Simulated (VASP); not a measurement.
OSZICAR of a VASP run on ZnCu (space group Pm-3m):

OSZICAR:
```
       N       E                     dE             d eps       ncg     rms          rms(c)
DAV:   1     0.620881404819E+02    0.62088E+02   -0.65670E+03  1710   0.916E+02
DAV:   2    -0.874879632191E+00   -0.62963E+02   -0.61511E+02  1722   0.197E+02
DAV:   3    -0.157395610652E+01   -0.69908E+00   -0.69843E+00  1967   0.242E+01
DAV:   4    -0.157520450439E+01   -0.12484E-02   -0.12484E-02  1953   0.936E-01
DAV:   5    -0.157520848873E+01   -0.39843E-05   -0.39839E-05  2044   0.495E-02    0.147E+01
DAV:   6     0.257911667461E+00    0.18331E+01   -0.36732E+01  1709   0.890E+01    0.691E+00
DAV:   7     0.168840333217E+01    0.14305E+01   -0.47447E+00  1736   0.778E+01    0.117E+00
DAV:   8     0.168841079044E+01    0.74583E-05   -0.28773E-01  2126   0.662E+00    0.789E-01
DAV:   9     0.168652786585E+01   -0.18829E-02   -0.34841E-02  1828   0.280E+00    0.246E-01
DAV:  10     0.168731938116E+01    0.79152E-03   -0.98125E-03  2065   0.180E+00    0.909E-02
DAV:  11     0.168752058085E+01    0.20120E-03   -0.83041E-04  2010   0.496E-01    0.121E-02
DAV:  12     0.168752112218E+01    0.54132E-06   -0.18606E-05  2123   0.418E-02    0.177E-03
DAV:  13     0.168752119812E+01    0.75941E-07   -0.33985E-07  1092   0.575E-03
   1 F= 0.16875212E+01 E0= 0.16946071E+01  d E =-.141717E-01
```

Task: Which electronic solver shows in the log?

Result: It is blocked Davidson (ALGO = Normal, or the opening steps of other solvers). The INCAR had ALGO = Normal.

Task: Can the final energy be trusted as converged?

Result: Only as far as the self-consistency loop goes, which met its threshold. The plane-wave cutoff of 180 eV is far too low for the 3d states of Cu and Zn, so the energy is not converged with the basis; its positive value for a bound metal is a sign of this. It stopped with EDIFF = 1E-6, NELM = 100 (PBE GGA, plane waves, VASP's PBE PAW potentials (set 64)).

The structure comes from a computed database's ZnCu entry; how it stands against other phases isn't given here. The cell was not relaxed at this level. The run is one of a series of settings (ENCUT = 180 against the base run), some of them coarse on purpose. The electron count is odd and the run is not spin-polarised, which forces a metal.
